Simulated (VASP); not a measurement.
VASP runs on MgSe (rock salt) share one base input (PBE GGA, plane waves, VASP's PBE PAW potentials (set 64)) and change the settings named in each case.

File KPOINTS:
```
Automatic mesh
0
Gamma
7 7 7
0 0 0
```

File POSCAR:
```
MgSe
1
    0.0000000000     2.7846000000     2.7846000000
    2.7846000000     0.0000000000     2.7846000000
    2.7846000000     2.7846000000     0.0000000000
Mg Se
1 1
Direct
  0.0000000000   0.0000000000   0.0000000000
  0.5000000000   0.5000000000   0.5000000000
```

**INCAR**
```
# general
SYSTEM   =  MgSe
PREC     =  Accurate
ENCUT    =  400   # plane-wave cut-off (eV)
LREAL    =  .FALSE.
LASPH    =  .TRUE.

# electronic loop
EDIFF    =  1E-6   # SCF stop (eV)
NELM     =  100   # most electronic steps
ALGO     =  Normal
LMAXMIX  =  4   # l cut-off of mixed one-centre charges

# smearing
ISMEAR   =  0
SIGMA    =  0.05   # width (eV)

# functional
GGA      =  PE   # PBE

# ions
ISIF     =  2   # forces and stress, cell fixed

# output
LWAVE    =  .FALSE.
LCHARG   =  .FALSE.
```

POTCAR, in this order: Mg Se (PBE.64 set). Program: vasp_std.

```tsv
change	E(σ→0) (eV/atom)	−TS (eV)
base run	-3.7399	0.0000
NELECT = 7.5	-4.3266	-0.0012
NELECT = 7.9	-3.8703	-0.0023
NELECT = 7.98	-3.7667	-0.0005
NELECT = 8.02	-3.6940	-0.0005
NELECT = 8.1	-3.4985	-0.0006
NELECT = 8.5	-2.3557	-0.0027
```
 Charged cells carry a uniform compensating background. Their energies depend on the zero chosen for the average potential, so a lower energy at fewer electrons doesn't mean a more stable crystal. The small −TS terms of the charged cells aren't converged with the 7×7×7 mesh, where few k-points lie near the band edges.

Left out are runs that ran out of time, are held back, or changed the cell or the kind of run, fixed moments of cells without a moment, rows past the twelfth, gaps on odd meshes, pressures of charged cells and columns that move by less than the noise.

The compound is MgSe in the rock salt structure. The cell was not relaxed at this level.
